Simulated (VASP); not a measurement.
Data:

```xyz
2
Lattice="1.3861 -2.4008 0.0000 1.3861 2.4008 0.0000 0.0000 0.0000 4.4856" Properties=species:S:1:pos:R:3 pbc="T T T"
Re     1.3861     0.8003     1.1214
Re     1.3861    -0.8003     3.3642
```

Level of theory: PBE GGA, VASP's PBE PAW potentials (set 64) (plane waves; VASP). Run with 480 eV cut-off, 14×14×8 Γ-centred mesh, first-order Methfessel-Paxton smearing of 0.10 eV, potentials Re.

Each row applies one change to this cell, which was relaxed at other settings and keeps the small stress of the first row; at a fixed cut-off the stress holds a Pulay part, so it need not integrate to ΔE exactly. Stress is in GPa, positive when the cell is compressed.

```csv
change,ΔE (meV/atom),σxx,σyy,σzz,"largest shear component, with its sign (GPa)",largest force (eV/Å)
none,0.0,0.09,0.09,0.07,0.00,0.000
uniaxial strain of +2.0 % along x with the ions relaxed,…,…,…,…,…,…
atom 2 (Re) moved by -0.100 Å along y,12.0,2.33,-1.17,-0.24,0.00,0.476
atom 1 (Re) moved by -0.075 Å along y,6.6,-0.11,0.79,0.12,0.00,0.359
atom 2 (Re) moved by 0.075 Å along z,3.8,0.78,0.78,1.31,0.00,0.297
atom 2 (Re) moved by 0.075 Å along x,6.6,-0.02,0.70,0.00,-0.78,0.358
atom 1 (Re) moved by -0.050 Å along x,2.9,0.02,0.45,-0.04,-0.52,0.236
uniaxial strain of -2.0 % along x,…,…,…,…,…,…
```

Task: Fill in the missing entries.

Result: 
- uniaxial strain of +2.0 % along x with the ions relaxed, ΔE (meV/atom): 11.0
- uniaxial strain of +2.0 % along x with the ions relaxed, σxx: -11.40
- uniaxial strain of +2.0 % along x with the ions relaxed, σyy: -4.93
- uniaxial strain of +2.0 % along x with the ions relaxed, σzz: -4.29
- uniaxial strain of +2.0 % along x with the ions relaxed, largest shear component, with its sign (GPa): 0.00
- uniaxial strain of +2.0 % along x with the ions relaxed, largest force (eV/Å): 0.002
- uniaxial strain of -2.0 % along x, ΔE (meV/atom): 13.1
- uniaxial strain of -2.0 % along x, σxx: 14.05
- uniaxial strain of -2.0 % along x, σyy: 5.37
- uniaxial strain of -2.0 % along x, σzz: 5.04
- uniaxial strain of -2.0 % along x, largest shear component, with its sign (GPa): 0.00
- uniaxial strain of -2.0 % along x, largest force (eV/Å): 0.035

Failed runs are left out, and for metals the shear rows, which the mesh's noise covers.

The compound is Re in the hcp structure.
